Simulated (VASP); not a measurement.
A convergence study with VASP on NbN (rock salt): a few settings are varied, all else stays as given below, so the limit is that of these other settings. The cell's lengths are 1 % over those of the tabulated start and one atom is moved, so it is off equilibrium.

```yaml
crystal:
  lattice:
    - [0.00000, 2.21695, 2.21695]
    - [2.21695, 0.00000, 2.21695]
    - [2.21695, 2.21695, 0.00000]
  atoms:
    - { symbol: Nb, position: [0.00000, 0.00000, 0.00000] }
    - { symbol: N, position: [0.48633, 0.51367, 0.51367] }
```

Method: PBE GGA, VASP's PBE PAW potentials (set 64) (plane waves; VASP). The last row used: LREAL = Auto, 700 eV cut-off, 12×12×12 Γ-centred mesh, first-order Methfessel-Paxton smearing of 0.10 eV, potentials Nb_sv N.

```csv
setting,E (eV/atom),pressure (GPa),plane waves
"ENCUT = 400, LREAL = .FALSE., PREC = Normal",-10.2617,-6.04,415
"ENCUT = 500, LREAL = .FALSE., PREC = Normal",-10.2605,-2.63,568
"ENCUT = 600, LREAL = .FALSE., PREC = Normal",-10.2613,-2.70,745
"ENCUT = 700, LREAL = .FALSE., PREC = Normal",-10.2632,-2.72,941
"ENCUT = 500, LREAL = .FALSE., PREC = Accurate",-10.2605,-2.63,568
"ENCUT = 600, LREAL = .FALSE., PREC = Accurate",-10.2613,-2.70,745
"ENCUT = 400, LREAL = Auto, PREC = Normal",-10.2619,-6.05,415
"ENCUT = 500, LREAL = Auto, PREC = Normal",-10.2604,-2.60,568
"ENCUT = 600, LREAL = Auto, PREC = Normal",-10.2614,-2.68,745
"ENCUT = 700, LREAL = Auto, PREC = Normal",-10.2632,-2.72,941
"ENCUT = 400, LREAL = Auto, PREC = Accurate",___,___,415
"ENCUT = 500, LREAL = Auto, PREC = Accurate",-10.2605,-2.63,568
"ENCUT = 600, LREAL = Auto, PREC = Accurate",-10.2613,-2.70,745
"ENCUT = 700, LREAL = Auto, PREC = Accurate",___,___,941
```

**Question.** Some entries are withheld; supply them.

**Answer.** 
- ENCUT = 400, LREAL = Auto, PREC = Accurate, E (eV/atom): -10.2611
- ENCUT = 400, LREAL = Auto, PREC = Accurate, pressure (GPa): -6.07
- ENCUT = 700, LREAL = Auto, PREC = Accurate, E (eV/atom): -10.2634
- ENCUT = 700, LREAL = Auto, PREC = Accurate, pressure (GPa): -2.71

VASP warned of too few bands at ENCUT = 400, LREAL = .FALSE., PREC = Normal; ENCUT = 500, LREAL = .FALSE., PREC = Normal; ENCUT = 600, LREAL = .FALSE., PREC = Normal; ENCUT = 700, LREAL = .FALSE., PREC = Normal; ENCUT = 500, LREAL = .FALSE., PREC = Accurate; ENCUT = 600, LREAL = .FALSE., PREC = Accurate; ENCUT = 400, LREAL = Auto, PREC = Normal; ENCUT = 500, LREAL = Auto, PREC = Normal; ENCUT = 600, LREAL = Auto, PREC = Normal; ENCUT = 700, LREAL = Auto, PREC = Normal; ENCUT = 400, LREAL = Auto, PREC = Accurate; ENCUT = 500, LREAL = Auto, PREC = Accurate; ENCUT = 600, LREAL = Auto, PREC = Accurate; ENCUT = 700, LREAL = Auto, PREC = Accurate.

Left out are rungs that failed or repeat a setting and relaxations that didn't move; long series are thinned to 24 rows.

The compound is NbN in the rock salt structure, the cubic δ form, which competes with hexagonal ones. The cell was not relaxed at this level, it is distorted from the ideal structure. VASP warned that the highest band is occupied, so more bands are needed.
